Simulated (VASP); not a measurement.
Sn (diamond) is relaxed at rising pressure, each step from the one before. Symmetry mostly holds the structure type, and other phases were not tried. The mesh and smearing change along the series, which can leave small steps in it.

Input:

```
CELL_PARAMETERS angstrom
      0.00000     3.28233     3.28233
      3.28233     0.00000     3.28233
      3.28233     3.28233     0.00000
ATOMIC_POSITIONS crystal
  Sn 0.00000 0.00000 0.00000
  Sn 0.25000 0.25000 0.25000
```

Method: r2SCAN meta-GGA, VASP's PBE PAW potentials (set 64) (plane waves; VASP). Run with 500 eV cut-off, Γ-centred meshes as listed, potentials Sn_d, and first-order Methfessel-Paxton smearing of 0.10 eV at 0 and 45 GPa but Gaussian smearing of 0.05 eV from 5 to 30 GPa.

```
P (GPa)  V (Å³/atom)  H − H(0) (eV/atom)  space group    k-mesh
-------  -----------  ------------------  -----------  --------
0              35.36               0.000        Fd-3m  10×10×10
5                  …                   …        Fd-3m     7×7×7
10                 …                   …        Fd-3m     7×7×7
20             27.45               3.822        Fd-3m     8×8×8
30             25.62               5.477        Fd-3m     8×8×8
45             23.67               7.777        Fd-3m  11×11×11
```

Q: Complete the blanks.

A: 
- 5, V (Å³/atom): 32.22
- 5, H − H(0) (eV/atom): 1.059
- 10, V (Å³/atom): 30.18
- 10, H − H(0) (eV/atom): 2.032

Pressures at which the relaxation failed are left out.

The compound is Sn in the diamond structure, grey tin, stable below 13 °C at ambient pressure. Real tin takes other, denser structures at the higher pressures listed, so those rows are hypothetical.
